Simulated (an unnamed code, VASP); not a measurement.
**Cross-check of SnSe2 between VASP and the unnamed code**

Aim: how closely do two programs agree when they are given the same cell, functional and k mesh? The cell is generated by rule, not measured, and may not be a known phase. The cell is taken from a series of runs on this material, whose earlier steps may have relaxed, scaled, displaced or heated it; both programs get it as it stands.

Method: plane waves, with VASP 6.6.1 beside it; PBEsol, in the unnamed code.

The structure was built from a prototype and need not be the compound's stable phase.

## (1) The structure

Symmetry: P4_2/nmc, No. 137, tetragonal system. Conventional cell: a = 3.938 Å, b = 3.938 Å, c = 10.989 Å, α = 90.00°, β = 90.00°, γ = 90.00°. Nearest to Sn lie 4 Se at 2.57 Å. Nearest to Se lie 2 Sn at 2.57 Å. Farther neighbours and most contacts between anions are not listed.

## (2) the unnamed code: zone-centre phonons, PBEsol

The unnamed code runs on its default PAW (the set named soft_2) files.

Second derivatives magnify differences that forces hide, and they need a tight electronic threshold.

File input.yaml:

```yaml
crystal:
  lattice:
    - [3.9384490835, 0.0, 0.0]
    - [0.0, 3.9384490835, 0.0]
    - [0.0, 0.0, 10.9888903365]
  atoms:
    - { symbol: Sn, position: [0.0, 0.0, 0.0] }
    - { symbol: Sn, position: [0.5, 0.5, 0.5] }
    - { symbol: Se, position: [0.0, 0.5, 0.8503719095] }
    - { symbol: Se, position: [0.5, 0.0, 0.1496280905] }
    - { symbol: Se, position: [0.0, 0.5, 0.3503719095] }
    - { symbol: Se, position: [0.5, 0.0, 0.6496280905] }
kpoints:
  mp_grid: { grid: [10, 10, 4] }
hamiltonian:
  xc: pbesol
scf:
  occupations: { method: methfessel_paxton, width: 0.2 }
output:
  eigenvalues: true
phonons:
  method: dfpt
```

Started as:

```console
$ dft run input.yaml --threads 4 --pin off --max-ram 7168MiB --backend cpu --events-out ev --progress --plain --runs-dir out
```

Numbers of over 12 decimals in the logs are rounded to 6 here.

What it wrote:

```text
zone centre: on kpoints.mp_grid the ground state, and the responses unless they are solved on pairs of k-points, stand on 108 of the mesh's 400 k-points, reduced under 4 symmetry operations, with k and −k counted as one. Each operation leaves every solved displacement unchanged or reverses it
Engine: dft, aarch64-unknown-linux-gnu
Pseudopotentials: kind: paw
Pseudopotential: Sn, paw, valence charge 14, recommended cutoff 420 eV (normal), Sn.paw
Pseudopotential: Se, paw, valence charge 16, recommended cutoff 420 eV (normal), Se.paw
Functional definition: PBEsol
  exchange = pbesol_x
  correlation = pbesol_c
Crystal: 6 atoms, lattice volume = 170.453 Å³
Basis set: ecut = 420 eV, 3381 PW (Γ), exchange–correlation on 60×60×160 points (8 copies of the dense FFT grid, shifted against one another)
Bands: 56, of which v1, the nominal top of the filled ones, is band 46 counted from 1 (45 counted from 0)
Symmetry: 16 space group operations
k-points: 108 of 400 (irreducible under 4 space group operations, time reversal used)
Non-local potential: Sn, projectors of the file, l = 0: 2, l = 1: 2, l = 2: 2, l = 3: 2
Non-local potential: Se, projectors of the file, l = 0: 2, l = 1: 2, l = 2: 3, l = 3: 1
PAW form: soft (Blöchl's): semilocal exchange-correlation on the pseudo side does not see the compensation charge
PAW frozen core: Sn, regenerated for the run's functional, and the local potential with it (the file was generated under x = pbe(κ = 0.804, μ = 0.219515), c = pbe(β = 0.066725))
PAW frozen core: Se, regenerated for the run's functional, and the local potential with it (the file was generated under x = pbe(κ = 0.804, μ = 0.219515), c = pbe(β = 0.066725))
PAW one-centre angular grid: Sn, 590 points (default); XC on 64 Gauss nodes
PAW one-centre angular grid: Se, 590 points (default); XC on 64 Gauss nodes
Initial density: superposition of atomic densities (neutral atoms: chi_scale 0, normalization atom), corrected by the library's trained network
Initial wavefunctions: pseudopotential atomic-orbital guess
Functional: x = pbesol(κ = 0.804, μ = 0.123457), c = pbesol(β = 0.046)
SCF iter   1: F=—  HF=-33597.930402 eV  |F-HF|=—  |Δ(HF+E_count)|=         —  Δρ=2.60e-3  dr2=1.79e-2  ethr=1.77e-3  ⟨swp⟩=7.1  Hψ=23523  notcnv=0
preconditioner: auto → LDOS  [insulator: Δε(μ)=0.295 eV  Ē_g=9.649 eV  σ=0.200 eV  W_gap=0.73  n_scr=48 (ndim 8)  ℏωp=16.1 eV  f_vac=0.047  D(μ)=0.55/eV (n_scr^D=2)  ε∞_Penn≈3.8  β→1.0]
SCF iter   2: F=—  HF=-33597.935619 eV  |F-HF|=—  |Δ(HF+E_count)|=   5.22e-3  S|Δr|=    0.00e0  Δρ=2.71e-3  dr2=3.70e-2  ethr=1.95e-5  ⟨swp⟩=2.0  Hψ=12011  notcnv=0  defer=1
SCF iter   3: F=—  HF=-33597.924938 eV  |F-HF|=—  |Δ(HF+E_count)|=   1.07e-2  S|Δr|=    0.00e0  Δρ=7.30e-4  dr2=3.80e-3  ethr=1.95e-5  ⟨swp⟩=2.1  Hψ=10736  notcnv=0  defer=1
SCF iter   4: F=—  HF=-33597.923896 eV  |F-HF|=—  |Δ(HF+E_count)|=   1.04e-3  S|Δr|=    0.00e0  Δρ=1.23e-4  dr2=3.87e-5  ethr=4.13e-6  ⟨swp⟩=2.0  Hψ=6923  notcnv=0  defer=1
SCF iter   5: F=—  HF=-33597.923873 eV  |F-HF|=—  |Δ(HF+E_count)|=   2.27e-5  S|Δr|=    0.00e0  Δρ=2.11e-5  dr2=6.32e-7  ethr=4.20e-8  ⟨swp⟩=2.0  Hψ=10728  notcnv=0  defer=1
SCF iter   6: F=—  HF=-33597.923873 eV  |F-HF|=—  |Δ(HF+E_count)|=   3.42e-9  S|Δr|=    0.00e0  Δρ=3.31e-6  dr2=1.49e-8  ethr=6.87e-10  ⟨swp⟩=2.0  Hψ=8518  notcnv=0  defer=1
SCF iter   7: F=—  HF=-33597.923873 eV  |F-HF|=—  |Δ(HF+E_count)|=  1.89e-10  S|Δr|=    0.00e0  Δρ=1.14e-6  dr2=1.60e-9  ethr=1.62e-11  ⟨swp⟩=2.0  Hψ=10728  notcnv=0  defer=1
SCF iter   8: F=—  HF=-33597.923873 eV  |F-HF|=—  |Δ(HF+E_count)|=  8.29e-10  S|Δr|=    0.00e0  Δρ=1.76e-7  dr2=2.06e-11  ethr=1.74e-12  ⟨swp⟩=2.0  Hψ=8561  notcnv=0  defer=1
SCF iter   9: F=-33597.923873 eV  HF=-33597.923873 eV  |F-HF|=7.28e-12  |Δ(HF+E_count)|=  2.91e-11  S|Δr|=    0.00e0  Δρ=4.04e-8  dr2=1.37e-12  ethr=1.00e-12  ⟨swp⟩=10.4  Hψ=27869  notcnv=0
SCF 1 converged in 9 iterations: F = -33597.923873 eV  dr2 = 1.37e-12
  greatest PAW one-centre occupation: 1.000 electrons in one spin orbital (limit 2), on the Se atom at site 4 (counted from 0), in its partial waves of l = 2
DFPT response loops at Γ: preconditioner auto → Kerker (q_TF=auto, 2.462 Å⁻¹) (partly filled bands, converged f_vac=0.040); β = 1.00, the filter's whole step (`scf.mixing.beta` (0.50) is not read by the response loops under this deck's `scf.mixing.preconditioner`; to damp them name `kerker` or `kerker_dos`, under which they read `scf.mixing.beta`, and type it under 1.00, their step now; both keys bind the ground state too); Broyden in place of MSR1
SCF converged after 9 iterations
Stability not checked: this state was not tested for a lower state beside it, because cold or Methfessel-Paxton smearing, or corrected tetrahedra, fill the levels in a way that the test cannot read (fill_not_monotonic; see scf.lower_state_search)
Free energy (F): -33597.923873 eV
Harris-Foulkes:  -33597.923873 eV  (|F-HF|=7.28e-12)
Internal energy: -33597.930046 eV  (E = F + TS)
E sigma→0 (E₀):  -33597.925416 eV
Entropy (-TS):   0.006173 eV (1.029 meV/atom)
Fermi energy:    7.266496 eV
Step filling:    the computed levels leave a gap of 0.0289 eV = 0.1 smearing widths at the electron count; against every level under it full and every level over it empty, smearing changes F+E_penalty+E_count by +2.701 meV and its σ→0 estimate by +1.158 meV
--- Per-component energies (eV) ---
  E_band       = -1843.674722
  E_kinetic    = 846.387987
  E_local      = -12315.669796  (includes V_loc(G=0)·N_el)
  E_nonlocal   = -2428.762831
  E_hartree    = 6242.840589
  E_xc         = -1168.088036
  E_vxc        = -581.776188  (∫ρ·V_xc dr)
  E_paw        = -15608.600189  (= ΣΔE_a)
  E_vpaw       = 150.467182  (= ΣTr[D̂ρ^β])
  E_aug_tail   = -0.002265  (compensation charges beyond the density's cutoff)
  E_ewald      = -9170.638986
  E_core_change = 4.603481  (= ΣΔE_core)
  E_smearing   = 0.006173  (= −TS)
  E_closure    = 0.000000  (closes the sum)
  Σ components = -33597.923873   (vs F -33597.923873, Δ=0.00e0)
--- Band table (eV; the first three rows and the last of 108) ---
  k-point 0: bands = [... 42 lower, 6.0300, 6.0300, 7.2024, 7.2024, 7.2314, 8.9907, 9.0830, 9.0988, ... 6 higher]
  k-point 1: bands = [... 42 lower, 6.1412, 6.1412, 7.1174, 7.1174, 7.5275, 8.6457, 9.0759, 9.2769, ... 6 higher]
  k-point 2: bands = [... 42 lower, 6.2651, 6.2651, 7.0145, 7.0145, 8.0745, 8.0745, 9.2317, 9.2317, ... 6 higher]
  k-point 107: bands = [... 42 lower, 4.9555, 4.9555, 5.2332, 5.2332, 8.9254, 8.9254, 9.8752, 9.8752, ... 6 higher]
--- Phonons (Γ-DFPT): 5 representative perturbations + reference, on 108 of 400 k-points (Σ response iterations 15) ---
  k mesh reduced under 4 symmetry operations, with k and −k counted as one. Each operation leaves every solved displacement unchanged or reverses it
  ASR residual: 9.398e-5 → 0.000e0 eV/Å²; symmetrization residual: 2.263e-5 eV/Å²
  ASR residual per site (eV/Å²): 5.40e-5 5.40e-5 9.40e-5 9.40e-5 9.40e-5 9.40e-5
  Γ frequencies (cm⁻¹): 0.00 0.00 0.00 33.14 33.14 41.08 45.55 45.55 62.03 62.03 175.79 181.41 198.73 198.73 207.17 207.17 252.84 258.13
  non-analytic LO–TO correction: not included (Born effective charges unavailable; polar crystals: no LO–TO splitting at Γ)
```

The job ended after 3.2 min (4 threads of Arm Neoverse V1, shared host; peak memory 3.2 GiB).

Reading the cycles: dr2 is the Hartree energy of the density residual (eV), the measure of convergence; HF is the Harris–Foulkes estimate of the energy, which meets the free energy F at convergence.

(Part 1 of 3 ends here.)

[Lines on the potential files, build, host, timing and source positions are cut from VASP's logs without a mark.]

[Logs are printed without paths, hosts, clocks, repeated set-up lines and the standing remarks that a program may print on its own settings, such as how far it seeks lower states.]

[Hosts, paths, dates, database ids (printed as entryN), source tags and the programs' standing remarks are cut or masked in the printed files.]

[VASP runs that did not converge can be left out without a line of their own.]
